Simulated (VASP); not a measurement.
These are PBE GGA, VASP's PBE PAW potentials (set 64) (plane waves; VASP) values and carry that method's errors.

A VASP calculation is set up with these files.

File KPOINTS:
```
Regular mesh
0
G
6 6 6
```

File POSCAR:
```
SrSe
1
    0.0000000000     3.1200000000     3.1200000000
    3.1200000000     0.0000000000     3.1200000000
    3.1200000000     3.1200000000     0.0000000000
Sr Se
1 1
Direct
  0.0000000000   0.0000000000   0.0000000000
  0.5000000000   0.5000000000   0.5000000000
```

### INCAR
```
SYSTEM = SrSe
PREC = Accurate
ENCUT = 400
EDIFF = 1E-6
NELM = 100
ALGO = Normal
LREAL = .FALSE.
LASPH = .TRUE.
ISMEAR = 0
SIGMA = 0.05
GGA = PE
LMAXMIX = 4
LWAVE = .FALSE.
LCHARG = .FALSE.
ISIF = 2
```

POTCAR, in this order: Sr_sv Se (PBE.64 set). Program: vasp_std.

Output

File OUTCAR:
```
 ion  position               nearest neighbor table
   1  0.000  0.000  0.000-   2 3.12   2 3.12   2 3.12   2 3.12   2 3.12   2 3.12
   2  0.500  0.500  0.500-   1 3.12   1 3.12   1 3.12   1 3.12   1 3.12   1 3.12
  LATTYP: Found a face centered cubic cell.
 ALAT       =     6.2400000000
 Subroutine PRICEL returns:
 Original cell was already a primitive cell.
 Subroutine GETGRP returns: Found 48 space group operations
The static configuration has the point symmetry O_h .
The dynamic configuration has the point symmetry O_h .
 Subroutine INISYM returns: Found 48 space group operations
 Subroutine IBZKPT returns following result:
 Found     16 irreducible k-points:

 Following reciprocal coordinates:
            Coordinates               Weight
  0.000000  0.000000  0.000000      1.000000
  0.166667  0.000000  0.000000      8.000000
  0.333333  0.000000  0.000000      8.000000
  0.500000  0.000000  0.000000      4.000000
  0.166667  0.166667  0.000000      6.000000
  0.333333  0.166667  0.000000     24.000000
  0.500000  0.166667  0.000000     24.000000
 -0.333333  0.166667  0.000000     24.000000
 -0.166667  0.166667  0.000000     12.000000
...
```

**OSZICAR**
```
       N       E                     dE             d eps       ncg     rms          rms(c)
DAV:   1     0.667932386215E+02    0.66793E+02   -0.65013E+03   384   0.978E+02
DAV:   2    -0.564748396256E+01   -0.72441E+02   -0.67269E+02   472   0.194E+02
DAV:   3    -0.929718580110E+01   -0.36497E+01   -0.36292E+01   504   0.430E+01
DAV:   4    -0.949490525996E+01   -0.19772E+00   -0.19761E+00   620   0.848E+00
DAV:   5    -0.949631078845E+01   -0.14055E-02   -0.14055E-02   496   0.912E-01    0.158E+01
DAV:   6    -0.926263509033E+01    0.23368E+00   -0.46849E-01   460   0.363E+00    0.101E+01
DAV:   7    -0.926538294428E+01   -0.27479E-02   -0.33049E-01   544   0.354E+00    0.185E+00
DAV:   8    -0.926194488163E+01    0.34381E-02   -0.48790E-02   468   0.115E+00    0.403E-01
DAV:   9    -0.926219253939E+01   -0.24766E-03   -0.15990E-03   480   0.300E-01    0.149E-01
DAV:  10    -0.926253514668E+01   -0.34261E-03   -0.30812E-04   448   0.129E-01    0.211E-02
DAV:  11    -0.926255903826E+01   -0.23892E-04   -0.32434E-05   540   0.371E-02    0.260E-02
DAV:  12    -0.926256146491E+01   -0.24267E-05   -0.53016E-06   476   0.149E-02    0.805E-03
DAV:  13    -0.926256150542E+01   -0.40508E-07   -0.31459E-07   308   0.408E-03
   1 F= -.92625615E+01 E0= -.92625615E+01  d E =-.692061E-22
```

### OUTCAR
```
------------------------ aborting loop because EDIFF is reached ----------------------------------------
  FORCE on cell =-STRESS in cart. coord.  units (eV):
  Direction    XX          YY          ZZ          XY          YZ          ZX
  --------------------------------------------------------------------------------------
  Total        0.4870390      0.4870390      0.4870390      0.0000000      0.0000000     -0.0000000
  in kB       12.8463729     12.8463729     12.8463729      0.0000000      0.0000000     -0.0000000
  external PRESSURE =      12.8463729 kB  Pullay stress =       0.0000000 kB
  volume of cell :       60.74
      direct lattice vectors                 reciprocal lattice vectors
     0.000000000  3.120000000  3.120000000    -0.160256410  0.160256410  0.160256410
     3.120000000  0.000000000  3.120000000     0.160256410 -0.160256410  0.160256410
     3.120000000  3.120000000  0.000000000     0.160256410  0.160256410 -0.160256410
 POSITION                                       TOTAL-FORCE (eV/Angst)
 -----------------------------------------------------------------------------------
      0.00000      0.00000      0.00000        -0.000000     -0.000000     -0.000000
      3.12000      3.12000      3.12000         0.000000      0.000000      0.000000
 -----------------------------------------------------------------------------------
    total drift:                               -0.000000      0.000000      0.000000
  FREE ENERGIE OF THE ION-ELECTRON SYSTEM (eV)
  ---------------------------------------------------
  free  energy   TOTEN  =        -9.2625615054 eV

  energy  without entropy=       -9.2625615054  energy(sigma->0) =       -9.26256151
```
(Selected blocks of OUTCAR.)

The compound is SrSe in the rock salt structure. The cell was not relaxed at this level.
